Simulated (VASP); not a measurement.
Input:

```
RbCl
1.0
    0.00000     3.22764     3.22764
    3.22764     0.00000     3.22764
    3.22764     3.22764     0.00000
Rb Cl
1 1
Direct
  0.00000   0.00000   0.00000
  0.50000   0.50000   0.50000
```

Method: PBE GGA, VASP's PBE PAW potentials (set 64) (plane waves; VASP). Numerical set-up: 300 eV cut-off, 9×9×9 Γ-centred mesh, Fermi-Dirac smearing of 0.010 eV, potentials Rb_sv Cl.

### Question
Give the electronic dielectric tensor ε∞ (DFPT, local fields included).

### Answer

```
2.40  0.00  0.00
0.00  2.40  0.00
0.00  0.00  2.40
```

### Question
Give the Born effective charges.

### Answer

```
atom   Z*xx   Z*yy   Z*zz   mean
----  -----  -----  -----  -----
Rb1    1.16   1.16   1.16   1.16
Cl2   -1.16  -1.16  -1.16  -1.16
```

### Question
And the static tensor with the ions free?

### Answer

```
4.63  0.00  0.00
0.00  4.63  0.00
0.00  0.00  4.63
```

### Question
Which frequencies do the optical Γ-point modes have (no LO-TO splitting)?

### Answer
133 (×3) cm⁻¹.

The structure comes from a computed database's RbCl entry; how it stands against other phases isn't given here. The cell was not relaxed at this level and is compressed against its PBE equilibrium (computed pressure 1.9 GPa), which raises the optical frequency and lowers the static dielectric constant. The run is one of a series of settings (EDIFF = 1E-8, IBRION = 8, LEPSILON = .TRUE., NSW = 1 against the base run), some of them coarse on purpose.
